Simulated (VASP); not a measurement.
# RePd with RPBE: from relaxation to properties, part 2 of 4

What structure does RePd take at this level, and what are its properties? The cell is invented: it takes the structure of a Materials Project entry for ReOs (space group 187 there), with some of its atoms replaced by other elements, volume scaled by an estimate. It may not be a known or stable phase. The atoms of the start are displaced at random from the sites of a P-6m2 cell.

VASP 6.6.1, plane waves and PAW; the level of theory is named at each step.

Still holding for the runs below: This run has no spin polarisation. Its electron count is odd, so without a moment it is a metal by construction. The k-mesh is coarse for a metal.

So far. Step 2 (Relaxing cell and atoms (RPBE)): It ends with a largest force of 0.006 eV/Å and a pressure of -0.05 GPa.

## 3. Second relaxation

Level of this step: RPBE; plane waves and PAW (Re, Pd); invented cell (VASP).

The basis stayed that of the start cell while the cell moved. A rerun from the cell reached resets it; the error of the finite cutoff stays. The mesh changes with the cell too.

INCAR

```
SYSTEM = RePd
PREC = Accurate
ENCUT = 400
EDIFF = 1E-06
NELM = 100
ISMEAR = 1
SIGMA = 0.2
LREAL = .FALSE.
ALGO = Normal
GGA = RP
LORBIT = 11
LWAVE = .FALSE.
LCHARG = .FALSE.
IBRION = 2
NSW = 60
ISIF = 3
EDIFFG = -0.01
```

POSCAR

```
RePd
1.0
    2.7566938500      0.0000000000      0.0000000000
   -1.3783469300      2.3873669100      0.0000000000
    0.0000000000      0.0000000000      4.5640746300
Re Pd
1 1
Direct
    0.0000000000      0.0000000000      0.0000000000
    0.3333333330      0.6666666670      0.5000000000
```

KPOINTS

```
Automatic mesh
0
Gamma
8 8 4
0 0 0
```

Potentials, in the order of the species: Re and Pd (PBE family, release 64).

The cell reached was symmetrised within 0.01 Å before this step, which raises the operations from 1 to 12, which the run then keeps.

Run with:

```sh
$ mpirun -np 1 vasp_std
```

The program printed:

```text
[banner, memory and clock lines left out]
running    1 mpi-ranks, on    1 nodes
 distrk:  each k-point on    1 cores,    1 groups
 distr:  one band on    1 cores,    1 groups

 POSCAR found type information on POSCAR RePd
 POSCAR found :  2 types and       2 ions
 [... a notice as in an earlier step ...]

 LDA part: xc-table for (Slater+PW92), standard interpolation
 POSCAR, INCAR and KPOINTS ok, starting setup
 FFT: planning ... GRIDC
 FFT: planning ... GRID_SOFT
 FFT: planning ... GRID
 WAVECAR not read
 entering main loop
       N       E                     dE             d eps       ncg     rms          rms(c)
DAV:   1     0.516804518023E+02    0.51680E+02   -0.73473E+03  1224   0.133E+03
DAV:   2    -0.159783851538E+02   -0.67659E+02   -0.61036E+02  1124   0.295E+02
DAV:   3    -0.172904908708E+02   -0.13121E+01   -0.12920E+01  1164   0.507E+01
DAV:   4    -0.172987270445E+02   -0.82362E-02   -0.81375E-02   920   0.260E+00
DAV:   5    -0.172990710404E+02   -0.34400E-03   -0.34398E-03  1168   0.596E-01    0.246E+01
DAV:   6    -0.163770905594E+02    0.92198E+00   -0.13960E+00  1168   0.283E+01    0.888E+00
DAV:   7    -0.161903772581E+02    0.18671E+00   -0.42330E-01  1180   0.171E+01    0.152E+00
DAV:   8    -0.161831806956E+02    0.71966E-02   -0.21576E-02  1068   0.530E+00    0.942E-01
DAV:   9    -0.161769414388E+02    0.62393E-02   -0.15108E-02  1184   0.374E+00    0.159E-01
DAV:  10    -0.161768653875E+02    0.76051E-04   -0.75183E-04  1072   0.326E-01    0.920E-02
DAV:  11    -0.161768613119E+02    0.40756E-05   -0.96754E-05  1152   0.129E-01    0.151E-02
DAV:  12    -0.161768645032E+02   -0.31913E-05   -0.68125E-06   900   0.472E-02    0.819E-03
DAV:  13    -0.161768635055E+02    0.99772E-06   -0.46295E-07   412   0.113E-02
   1 F= -.16176864E+02 E0= -.16177681E+02  d E =-.161769E+02
 curvature:   0.00 expect dE= 0.000E+00 dE for cont linesearch  0.000E+00
 trial: gam= 0.00000 g(F)=  0.992E-48 g(S)=  0.120E-02 ort = 0.000E+00 (trialstep = 0.100E+01)
 search vector abs. value=  0.120E-02
 bond charge predicted
       N       E                     dE             d eps       ncg     rms          rms(c)
DAV:   1    -0.161800814429E+02   -0.32169E-02   -0.18071E-01  1096   0.109E+01    0.338E-01
DAV:   2    -0.161785934961E+02    0.14879E-02   -0.61219E-03  1180   0.183E+00    0.269E-01
DAV:   3    -0.161775685497E+02    0.10249E-02   -0.24621E-03  1140   0.183E+00    0.114E-01
DAV:   4    -0.161771810327E+02    0.38752E-03   -0.70547E-04  1116   0.348E-01    0.487E-02
DAV:   5    -0.161771737376E+02    0.72951E-05   -0.44585E-05  1152   0.137E-01    0.114E-02
DAV:   6    -0.161771727161E+02    0.10215E-05   -0.16020E-06   512   0.545E-02    0.668E-03
DAV:   7    -0.161771729463E+02   -0.23023E-06   -0.66880E-07   392   0.148E-02
   2 F= -.16177173E+02 E0= -.16177687E+02  d E =-.309441E-03
 trial-energy change:   -0.000309  1 .order   -0.000290   -0.001202    0.000621
 step:   0.6731(harm=  0.6594)  dis= 0.00000  next Energy=   -16.177274 (dE=-0.410E-03)
 bond charge predicted
       N       E                     dE             d eps       ncg     rms          rms(c)
DAV:   1    -0.161775904641E+02   -0.41775E-03   -0.19404E-02  1092   0.363E+00    0.111E-01
DAV:   2    -0.161774300228E+02    0.16044E-03   -0.65235E-04  1180   0.594E-01    0.877E-02
DAV:   3    -0.161773272339E+02    0.10279E-03   -0.26145E-04  1140   0.590E-01    0.376E-02
DAV:   4    -0.161772828307E+02    0.44403E-04   -0.74430E-05  1116   0.114E-01    0.159E-02
DAV:   5    -0.161772819949E+02    0.83588E-06   -0.39153E-06   708   0.459E-02
   3 F= -.16177282E+02 E0= -.16177891E+02  d E =-.418489E-03
 curvature:  -0.33 expect dE=-0.641E-05 dE for cont linesearch -0.483E-06
 trial: gam= 0.05115 g(F)=  0.113E-47 g(S)=  0.195E-04 ort =-0.420E-04 (trialstep = 0.935E+00)
 search vector abs. value=  0.183E-04
 reached required accuracy - stopping structural energy minimisation
```

Run time: 7.2 s. Hardware: 1 MPI rank of Intel Xeon 6975P-C (Granite Rapids), shared host; peak memory 0.13 GiB.

OUTCAR, selected parts (step 3):

```text
  LATTYP: Found a hexagonal cell.
 ALAT       =     2.7566938500
 C/A-ratio  =     1.6556334792

 Subroutine GETGRP returns: Found 12 space group operations
 (whereof 12 operations were pure point group operations)

The static configuration has the point symmetry D_3h.

 Found     30 irreducible k-points:

   k-points           NKPTS =     30   k-points in BZ     NKDIM =     30   number of bands    NBANDS=     12

   ENCUT  =  400.0 eV  29.40 Ry    5.42 a.u.   4.50  4.50  7.44*2*pi/ulx,y,z

   NELECT =      17.0000    total number of electrons

 E-fermi :   9.1468

 k-point     1 :       0.0000    0.0000    0.0000
  band No.  band energies     occupation
    ...
      6       6.9350      2.00000
      7       6.9350      2.00000
      8       7.8354      2.00000
      9       7.8354      2.00000
     10       9.0967      1.40966
     11      10.9758     -0.00000
     12      10.9758     -0.00000

 k-point     2 :       0.1250    0.0000    0.0000
  band No.  band energies     occupation
    ...
      6       6.3445      2.00000
      7       6.7712      2.00000
      8       7.5123      2.00000
      9       8.1459      2.00000
     10       8.3908      2.00000
     11      10.9658     -0.00000
     12      12.6551     -0.00000

  Total       -0.0152277     -0.0152277     -0.0185364      0.0000000     -0.0000000      0.0000000
  in kB       -0.8113177     -0.8113177     -0.9876048      0.0000000     -0.0000000      0.0000000
  external PRESSURE =      -0.8700801 kB  Pullay stress =       0.0000000 kB

  energy-cutoff  :      400.00
  volume of cell :       30.07
      direct lattice vectors                 reciprocal lattice vectors
     2.753732374  0.000000000  0.000000000     0.363143496  0.209660995  0.000000000
    -1.376866192  2.384802196 -0.000000000    -0.000000000  0.419321989  0.000000000
     0.000000000  0.000000000  4.579091697    -0.000000000  0.000000000  0.218383921

 POSITION                                       TOTAL-FORCE (eV/Angst)
 -----------------------------------------------------------------------------------
      0.00000      0.00000      0.00000        -0.000000     -0.000000     -0.000000
     -0.00000      1.58987      2.28955         0.000000      0.000000      0.000000
 -----------------------------------------------------------------------------------
    total drift:                                0.000000     -0.000000     -0.000000

  FREE ENERGIE OF THE ION-ELECTRON SYSTEM (eV)
  ---------------------------------------------------
  free  energy   TOTEN  =       -16.1772819949 eV

  energy  without entropy=      -16.1791076034  energy(sigma->0) =      -16.17789053

 total charge
# of ion       s       p       d       tot
------------------------------------------
    1        0.597   0.570   4.645   5.813
    2        0.527   0.637   8.444   9.608
--------------------------------------------------
tot          1.124   1.207  13.089  15.421

[... 2 parts as in an earlier step ...]

[... 7 further parts left out ...]
```

CONTCAR:

```
RePd
   1.00000000000000
     2.7537323737357684    0.0000000000062024    0.0000000000000000
    -1.3768661918571412    2.3848021963018255   -0.0000000000000000
     0.0000000000000000    0.0000000000000000    4.5790916973334888
  Re              Pd
     1     1
Direct
     0.0000000000000000    0.0000000000000000    0.0000000000000000
     0.3333333329999988    0.6666666670000012    0.5000000000000000
```

The run keeps the 12 symmetry operations of its start, so it cannot find a distortion of lower symmetry.

The steps of the relaxation:

```csv
step,energy less that of the first step (eV),largest force (eV/Å),pressure (GPa),volume (Å³)
1,0.0000,0.0000,0.12,30.04
2,-0.0003,0.0000,-0.22,30.09
3,-0.0004,0.0000,-0.09,30.07
```

```csv
"conventional cell, symmetrised",before,after,change
a (Å),2.757,2.754,-0.1 %
b (Å),2.757,2.754,-0.1 %
c (Å),4.564,4.579,+0.3 %
volume (Å³/atom),15.02,15.04,+0.1 %
```

The relaxed structure:

```xyz
2
Lattice="2.7537 0.0000 0.0000 -1.3769 2.3848 0.0000 0.0000 0.0000 4.5791" Properties=species:S:1:pos:R:3 pbc="T T T"
Re    0.0000    0.0000    0.0000
Pd    0.0000    1.5899    2.2895
```

Numbers from this step:

```
irreducible k-points            : 30
symmetry operations             : 12
Fermi energy                    : 9.147 eV
pressure                        : -0.08701 GPa
SCF cycles over all ionic steps : 25
```

It ends with forces that vanish by symmetry and a pressure of -0.09 GPa. The volume moved by only 0.11 %, so the volume is settled.

## 4. Single point with fields (RPBE)

The relaxed cell gets a fresh self-consistent run, on a basis set for its own volume, to fix the density and to check the remaining stress.

INCAR: that of step 3 with these lines changed.

```diff
@@ -12,6 +12,5 @@
 LWAVE = .FALSE.
-LCHARG = .FALSE.
-IBRION = 2
-NSW = 60
-ISIF = 3
-EDIFFG = -0.01
+LCHARG = .TRUE.
+ISIF = 2
+LELF = .TRUE.
+LVHAR = .TRUE.
```

POSCAR

```
RePd
1.0
    2.7537323737      0.0000000000      0.0000000000
   -1.3768661919      2.3848021963      0.0000000000
    0.0000000000      0.0000000000      4.5790916973
Re Pd
1 1
Direct
    0.0000000000      0.0000000000      0.0000000000
    0.3333333330      0.6666666670      0.5000000000
```

KPOINTS is that of step 3.

Run with:

```sh
$ mpirun -np 1 vasp_std
```

The program printed:

```text
[... set-up lines as in an earlier step ...]
 entering main loop
       N       E                     dE             d eps       ncg     rms          rms(c)
DAV:   1     0.483488827168E+02    0.48349E+02   -0.72622E+03  1224   0.131E+03
DAV:   2    -0.161190061499E+02   -0.64468E+02   -0.58095E+02  1108   0.287E+02
DAV:   3    -0.172906892990E+02   -0.11717E+01   -0.11525E+01  1164   0.484E+01
DAV:   4    -0.172988810415E+02   -0.81917E-02   -0.81986E-02   936   0.295E+00
DAV:   5    -0.172992833790E+02   -0.40234E-03   -0.40231E-03  1096   0.560E-01    0.246E+01
DAV:   6    -0.163770986254E+02    0.92218E+00   -0.13926E+00  1168   0.286E+01    0.884E+00
DAV:   7    -0.161901890571E+02    0.18691E+00   -0.42128E-01  1180   0.162E+01    0.156E+00
DAV:   8    -0.161784550314E+02    0.11734E-01   -0.15385E-02  1096   0.270E+00    0.364E-01
DAV:   9    -0.161778732396E+02    0.58179E-03   -0.64493E-03  1180   0.270E+00    0.251E-01
DAV:  10    -0.161773230915E+02    0.55015E-03   -0.10371E-03  1172   0.950E-01    0.863E-02
DAV:  11    -0.161773331142E+02   -0.10023E-04   -0.13667E-04  1112   0.126E-01    0.149E-02
DAV:  12    -0.161773358432E+02   -0.27290E-05   -0.11024E-05   976   0.648E-02    0.101E-02
DAV:  13    -0.161773345680E+02    0.12752E-05   -0.11249E-06   396   0.174E-02    0.201E-03
DAV:  14    -0.161773344545E+02    0.11356E-06   -0.27543E-07   400   0.243E-02
   1 F= -.16177334E+02 E0= -.16177944E+02  d E =0.182987E-02
```

Elapsed: 4.2 s, on 1 MPI rank; peak memory 0.13 GiB.

Parts of OUTCAR (step 4):

```text
  LATTYP: Found a hexagonal cell.
 ALAT       =     2.7537323737
 C/A-ratio  =     1.6628673654

The static configuration has the point symmetry D_3h.

 Found     30 irreducible k-points:

   ENCUT  =  400.0 eV  29.40 Ry    5.42 a.u.   4.49  4.49  7.47*2*pi/ulx,y,z

   NELECT =      17.0000    total number of electrons

 E-fermi :   9.1467

 k-point     1 :       0.0000    0.0000    0.0000
  band No.  band energies     occupation
    ...
      6       6.9351      2.00000
      7       6.9351      2.00000
      8       7.8350      2.00000
      9       7.8350      2.00000
     10       9.0967      1.40860
     11      10.9756     -0.00000
     12      10.9756     -0.00000

 k-point     2 :       0.1250    0.0000    0.0000
  band No.  band energies     occupation
    ...
      6       6.3444      2.00000
      7       6.7713      2.00000
      8       7.5120      2.00000
      9       8.1459      2.00000
     10       8.3904      2.00000
     11      10.9655     -0.00000
     12      12.6550     -0.00000

  Total       -0.0220647     -0.0220647     -0.0194841      0.0000000      0.0000000      0.0000000
  in kB       -1.1755860     -1.1755860     -1.0380973      0.0000000      0.0000000      0.0000000
  external PRESSURE =      -1.1297564 kB  Pullay stress =       0.0000000 kB

  energy-cutoff  :      400.00
  volume of cell :       30.07
      direct lattice vectors                 reciprocal lattice vectors
     2.753732374  0.000000000  0.000000000     0.363143496  0.209660995  0.000000000
    -1.376866192  2.384802196  0.000000000     0.000000000  0.419321989  0.000000000
     0.000000000  0.000000000  4.579091697     0.000000000  0.000000000  0.218383921

 POSITION                                       TOTAL-FORCE (eV/Angst)
 -----------------------------------------------------------------------------------
      0.00000      0.00000      0.00000         0.000000     -0.000000      0.000000
     -0.00000      1.58987      2.28955        -0.000000      0.000000      0.000000
 -----------------------------------------------------------------------------------
    total drift:                                0.000000     -0.000000     -0.000000

  FREE ENERGIE OF THE ION-ELECTRON SYSTEM (eV)
  ---------------------------------------------------
  free  energy   TOTEN  =       -16.1773344545 eV

  energy  without entropy=      -16.1791643246  energy(sigma->0) =      -16.17794441

[... 5 parts as in an earlier step ...]

[... 6 further parts left out ...]
```

This step gave:

* SCF cycles: 14
* pressure: -0.1130 GPa

Valence electrons inside each PAW sphere by angular momentum. Sphere charges, by row:

```csv
atom,s (e),p (e),d (e),tot (e)
Re1,0.597,0.57,4.645,5.813
Pd2,0.527,0.637,8.444,9.608
```

Electrostatic potential energy in the ac plane at fractional y = 0.000, with atoms of Re within 0.2 Å of it. With pseudopotentials it is smooth inside the atoms' cores, unlike the true potential.

Values in eV, 23 rows by 14 columns:
```
-32 -32 -31 -25 -18 -11  -5  -3  -5 -11 -18 -25 -31 -32
-32 -31 -28 -22 -16  -9  -4  -2  -4  -9 -16 -22 -28 -31
-26 -25 -22 -18 -12  -6  -2  -1  -2  -6 -12 -18 -22 -25
-19 -18 -16 -12  -7  -3   0   0   0  -3  -7 -12 -16 -18
-12 -11  -9  -6  -3  -1   1   1   1  -1  -3  -6  -9 -11
 -5  -4  -3  -2  -1   0   0   0   0   0  -1  -2  -3  -4
 -1   0   0   0   0   0   0   0   0   0   0   0   0   0
  1   1   1   0  -1  -2  -5  -6  -5  -2  -1   0   1   1
  1   1   0   0  -3  -9 -15 -17 -15 -10  -3   0   0   1
  1   1   0  -2  -8 -17 -23 -26 -23 -17  -8  -1   0   1
  1   1   0  -3 -11 -21 -29 -31 -29 -21 -11  -3   0   1
  1   1   0  -3 -11 -21 -29 -31 -29 -21 -11  -3   0   1
  1   1   0  -2  -8 -17 -23 -26 -23 -17  -8  -1   0   1
  1   1   0   0  -3  -9 -15 -17 -15 -10  -3   0   0   1
  1   1   1   0  -1  -2  -5  -6  -5  -2  -1   0   1   1
 -1   0   0   0   0   0   0   0   0   0   0   0   0   0
 -5  -4  -3  -2  -1   0   0   0   0   0  -1  -2  -3  -4
-12 -11  -9  -6  -3  -1   1   1   1  -1  -3  -6  -9 -11
-19 -18 -16 -12  -7  -3   0   0   0  -3  -7 -12 -16 -18
-26 -25 -22 -18 -12  -6  -2  -1  -2  -6 -12 -18 -22 -25
-32 -31 -28 -22 -16  -9  -4  -2  -4  -9 -16 -22 -28 -31
-32 -32 -31 -25 -18 -11  -5  -3  -5 -11 -18 -25 -31 -32
-32 -32 -32 -26 -19 -12  -6  -3  -6 -12 -19 -26 -32 -32
```
Columns run along a (2.8 Å; values clipped at the 3rd and 97th percentile), rows up along c (4.6 Å). Atoms in or near the plane, at fractional coordinates: Re at (0.00, 0.00).

ELF in the ac plane at fractional y = 0.000, with atoms of Re within 0.2 Å of it. It is the smooth field of the valence electrons, not physical close to the nuclei.

Values, 23 rows by 14 columns:
```
0.00 0.00 0.01 0.07 0.23 0.35 0.41 0.46 0.41 0.35 0.23 0.07 0.01 0.00
0.01 0.01 0.03 0.10 0.22 0.31 0.39 0.44 0.39 0.31 0.22 0.10 0.03 0.01
0.08 0.08 0.10 0.16 0.23 0.28 0.36 0.42 0.36 0.28 0.23 0.16 0.10 0.08
0.24 0.24 0.23 0.23 0.25 0.29 0.35 0.39 0.35 0.29 0.25 0.23 0.23 0.24
0.33 0.32 0.29 0.28 0.29 0.32 0.34 0.34 0.34 0.32 0.29 0.28 0.29 0.32
0.31 0.31 0.31 0.33 0.33 0.31 0.28 0.26 0.28 0.31 0.33 0.33 0.31 0.31
0.31 0.31 0.33 0.33 0.30 0.26 0.23 0.21 0.23 0.26 0.30 0.33 0.33 0.31
0.29 0.30 0.29 0.27 0.25 0.24 0.24 0.23 0.24 0.24 0.25 0.27 0.29 0.30
0.26 0.26 0.24 0.23 0.25 0.26 0.26 0.25 0.26 0.26 0.25 0.23 0.24 0.26
0.23 0.23 0.21 0.23 0.27 0.28 0.26 0.25 0.26 0.28 0.27 0.23 0.21 0.23
0.22 0.21 0.20 0.23 0.27 0.28 0.25 0.24 0.25 0.28 0.27 0.23 0.20 0.21
0.22 0.21 0.20 0.23 0.27 0.28 0.25 0.24 0.25 0.28 0.27 0.23 0.20 0.21
0.23 0.23 0.21 0.23 0.27 0.28 0.26 0.25 0.26 0.28 0.27 0.23 0.21 0.23
0.26 0.26 0.24 0.23 0.25 0.26 0.26 0.25 0.26 0.26 0.25 0.23 0.24 0.26
0.29 0.30 0.29 0.27 0.25 0.24 0.24 0.23 0.24 0.24 0.25 0.27 0.29 0.30
0.31 0.31 0.33 0.33 0.30 0.26 0.23 0.21 0.23 0.26 0.30 0.33 0.33 0.31
0.31 0.31 0.31 0.33 0.33 0.31 0.28 0.26 0.28 0.31 0.33 0.33 0.31 0.31
0.33 0.32 0.29 0.28 0.29 0.32 0.34 0.34 0.34 0.32 0.29 0.28 0.29 0.32
0.24 0.24 0.23 0.23 0.25 0.29 0.35 0.39 0.35 0.29 0.25 0.23 0.23 0.24
0.08 0.08 0.10 0.16 0.23 0.28 0.36 0.42 0.36 0.28 0.23 0.16 0.10 0.08
0.01 0.01 0.03 0.10 0.22 0.31 0.39 0.44 0.39 0.31 0.22 0.10 0.03 0.01
0.00 0.00 0.01 0.07 0.23 0.35 0.41 0.46 0.41 0.35 0.23 0.07 0.01 0.00
0.35 0.00 0.01 0.07 0.23 0.37 0.43 0.47 0.43 0.37 0.23 0.07 0.01 0.00
```
Columns run along a (2.8 Å), rows up along c (4.6 Å). Atoms in or near the plane, at fractional coordinates: Re at (0.00, 0.00).

Valence density in the ac plane at fractional y = 0.000, with atoms of Re within 0.2 Å of it. It is the smooth field of the valence electrons, not physical close to the nuclei.

Values in e/Å³, 23 rows by 14 columns:
```
1.2 1.1 1.0 0.9 0.7 0.5 0.4 0.4 0.4 0.5 0.7 0.9 1.0 1.1
1.1 1.0 0.8 0.7 0.6 0.5 0.4 0.4 0.4 0.5 0.6 0.7 0.8 1.0
0.9 0.9 0.7 0.6 0.5 0.4 0.3 0.3 0.3 0.4 0.5 0.6 0.7 0.9
0.8 0.7 0.6 0.5 0.4 0.3 0.3 0.3 0.3 0.3 0.4 0.5 0.6 0.7
0.5 0.5 0.4 0.4 0.3 0.3 0.3 0.3 0.3 0.3 0.3 0.4 0.4 0.5
0.3 0.3 0.3 0.3 0.3 0.3 0.3 0.3 0.3 0.3 0.3 0.3 0.3 0.3
0.3 0.3 0.3 0.3 0.3 0.3 0.3 0.3 0.3 0.3 0.3 0.3 0.3 0.3
0.2 0.2 0.3 0.3 0.3 0.4 0.4 0.4 0.4 0.4 0.3 0.3 0.3 0.2
0.2 0.2 0.3 0.3 0.4 0.5 0.6 0.7 0.6 0.5 0.4 0.3 0.3 0.2
0.2 0.2 0.3 0.4 0.5 0.7 0.9 1.0 0.9 0.7 0.5 0.4 0.3 0.2
0.2 0.2 0.3 0.4 0.6 0.8 1.1 1.2 1.1 0.8 0.6 0.4 0.3 0.2
0.2 0.2 0.3 0.4 0.6 0.8 1.1 1.2 1.1 0.8 0.6 0.4 0.3 0.2
0.2 0.2 0.3 0.4 0.5 0.7 0.9 1.0 0.9 0.7 0.5 0.4 0.3 0.2
0.2 0.2 0.3 0.3 0.4 0.5 0.6 0.7 0.6 0.5 0.4 0.3 0.3 0.2
0.2 0.2 0.3 0.3 0.3 0.4 0.4 0.4 0.4 0.4 0.3 0.3 0.3 0.2
0.3 0.3 0.3 0.3 0.3 0.3 0.3 0.3 0.3 0.3 0.3 0.3 0.3 0.3
0.3 0.3 0.3 0.3 0.3 0.3 0.3 0.3 0.3 0.3 0.3 0.3 0.3 0.3
0.5 0.5 0.4 0.4 0.3 0.3 0.3 0.3 0.3 0.3 0.3 0.4 0.4 0.5
0.8 0.7 0.6 0.5 0.4 0.3 0.3 0.3 0.3 0.3 0.4 0.5 0.6 0.7
0.9 0.9 0.7 0.6 0.5 0.4 0.3 0.3 0.3 0.4 0.5 0.6 0.7 0.9
1.1 1.0 0.8 0.7 0.6 0.5 0.4 0.4 0.4 0.5 0.6 0.7 0.8 1.0
1.2 1.1 1.0 0.9 0.7 0.5 0.4 0.4 0.4 0.5 0.7 0.9 1.0 1.1
1.4 1.2 1.0 0.9 0.8 0.6 0.4 0.4 0.4 0.6 0.8 0.9 1.0 1.2
```
Columns run along a (2.8 Å), rows up along c (4.6 Å). Atoms in or near the plane, at fractional coordinates: Re at (0.00, 0.00).

In this run the pressure is -0.11 GPa, small enough to go on.

(Continued in part 3 of 4.)

[Lines on the potential files, build, host, timing and source positions are cut from VASP's logs without a mark.]

[Logs are printed without paths, hosts, clocks, repeated set-up lines and the standing remarks that a program may print on its own settings, such as how far it seeks lower states.]

[Hosts, paths, dates, database ids (printed as entryN), source tags and the programs' standing remarks are cut or masked in the printed files.]

[A measured line is paired with the nearest computed mode of its activity, which favours agreement.]

[In band tables of VASP the shares of atoms and orbitals are scaled to a sum of 1 inside the atoms' spheres.]
